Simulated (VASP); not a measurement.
A cell of Ni$_{3}$Fe (L1_2) near equilibrium:

```yaml
crystal:
  lattice:
    - [3.54025, 0.00000, 0.00000]
    - [0.00000, 3.54025, 0.00000]
    - [0.00000, 0.00000, 3.54025]
  atoms:
    - { symbol: Fe, position: [0.00000, 0.00000, 0.00000], spin: 2.9 }
    - { symbol: Ni, position: [0.00000, 0.50000, 0.50000], spin: 0.6 }
    - { symbol: Ni, position: [0.50000, 0.00000, 0.50000], spin: 0.6 }
    - { symbol: Ni, position: [0.50000, 0.50000, 0.00000], spin: 0.6 }
```

Calculation: PBE GGA, VASP's PBE PAW potentials (set 64) (plane waves; VASP).

| run | ΔE (meV/atom) | σxx | σyy | σzz | largest shear component, with its sign (GPa) | largest force (eV/Å) | moment (μB) |
|---|---|---|---|---|---|---|---|
| as it is | 0.0 | 0.56 | 0.56 | 0.56 | 0.00 | 0.000 | 4.80 |
| after one change | 3.8 | 5.04 | 3.74 | 5.04 | 0.00 | 0.000 | 4.74 |
Stress is in GPa, positive when the cell is compressed.

Q: What was changed between the two runs?
(A) uniaxial strain of -1.0 % along z
(B) atom 4 (Ni) moved by -0.025 Å along y
(C) uniaxial strain of +2.0 % along z
(D) biaxial strain of -1.0 % in the xz plane

A: D, biaxial strain of -1.0 % in the xz plane

The compound is Ni3Fe in the L1_2 structure. The spin order is the one that the start imposed; others were not tried in this run.
